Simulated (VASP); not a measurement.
Input:

```xyz
4
Lattice="4.0914 0.0000 0.0000 -2.0457 3.5433 0.0000 0.0000 0.0000 5.7010" Properties=species:S:1:pos:R:3 pbc="T T T"
Mn     0.0000     0.0000     0.0000
Mn     0.0000     0.0000     2.8505
Sb     2.0457     1.1811     4.2757
Sb     0.0000     2.3622     1.4252
```

Method: PBE GGA, VASP's PBE PAW potentials (set 64) (plane waves; VASP). Settings: 300 eV cut-off, 5×5×3 Γ-centred mesh, Fermi-Dirac smearing of 0.10 eV, potentials Mn_pv Sb.

At this cut-off the stress carries a Pulay error, which pulls relaxed volumes low. The run has a spin-polarised start. Other spin orders were not tried in this run. Unless said otherwise, spin-orbit coupling is left out, though it shifts the bands of the heavy elements here.

Task: Predict the cell moment, energy per atom (σ→0), pressure, band gap (on the k-mesh) with the smallest direct gap where there is one.

Result: 
- band gap (on the k-mesh): none (metal, semimetal or under 0.01 eV)
- cell moment: 6.47 μB
- energy per atom (σ→0): -6.593 eV/atom
- pressure: -1.37 GPa

Task: Give the moment on each site (PAW-sphere projection).

Result: 
| site | moment (μB) |
|---|---|
| Mn1 | 3.28 |
| Mn2 | 3.28 |
| Sb3 | -0.12 |
| Sb4 | -0.12 |

The absolute energy has meaning only against runs of the same code, potentials and settings.

The structure comes from a computed database's MnSb entry; how it stands against other phases isn't given here. The cell was not relaxed at this level. The k-mesh is coarse (spacing up to 0.37 per Å, 2π included), so the numbers may not be converged in it.
